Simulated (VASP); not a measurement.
OSZICAR of a VASP run on Na2S (antifluorite):

File OSZICAR:
```
       N       E                     dE             d eps       ncg     rms          rms(c)
DAV:   1     0.148013298126E+03    0.14801E+03   -0.10352E+04   448   0.151E+03
DAV:   2     0.185338881770E+01   -0.14616E+03   -0.14345E+03   472   0.371E+02
DAV:   3    -0.104445922773E+02   -0.12298E+02   -0.12211E+02   606   0.103E+02
DAV:   4    -0.106496783023E+02   -0.20509E+00   -0.20500E+00   478   0.145E+01
DAV:   5    -0.106543503084E+02   -0.46720E-02   -0.46717E-02   606   0.226E+00    0.351E+00
DAV:   6    -0.990827969078E+01    0.74607E+00   -0.16892E+00   540   0.767E+00    0.268E+00
DAV:   7    -0.986724105523E+01    0.41039E-01   -0.21773E-01   514   0.255E+00    0.169E+00
DAV:   8    -0.988305152798E+01   -0.15810E-01   -0.22152E-02   448   0.130E+00    0.487E-01
DAV:   9    -0.988318604742E+01   -0.13452E-03   -0.35023E-04   592   0.156E-01    0.482E-01
DAV:  10    -0.988484763677E+01   -0.16616E-02   -0.58454E-03   448   0.362E-01    0.405E-01
DAV:  11    -0.988660588772E+01   -0.17583E-02   -0.26416E-03   454   0.261E-01    0.357E-01
DAV:  12    -0.988658786126E+01    0.18026E-04   -0.29994E-05   550   0.352E-02    0.323E-01
DAV:  13    -0.988650610618E+01    0.81755E-04   -0.13441E-03   470   0.218E-01    0.211E-02
DAV:  14    -0.988650521324E+01    0.89294E-06   -0.45799E-05   454   0.581E-02    0.818E-02
DAV:  15    -0.988649426257E+01    0.10951E-04   -0.34231E-05   482   0.378E-02    0.150E-02
DAV:  16    -0.988649366341E+01    0.59916E-06   -0.74853E-06   472   0.170E-02    0.781E-03
DAV:  17    -0.988649361838E+01    0.45034E-07   -0.42045E-07   460   0.368E-03
   1 F= -.98864936E+01 E0= -.98864936E+01  d E =-.859018E-15
```

Problem. Which electronic solver shows in the log?

Solution. It is blocked Davidson (ALGO = Normal, or the opening steps of other solvers). The INCAR had ALGO = Normal.

Problem. Can the final energy be trusted as converged?

Solution. The calculation finished and met its thresholds. It stopped with EDIFF = 1E-7, NELM = 100 (AM05 GGA, plane waves, VASP's PBE PAW potentials (set 64)).

The compound is Na2S in the antifluorite structure. It was relaxed first.
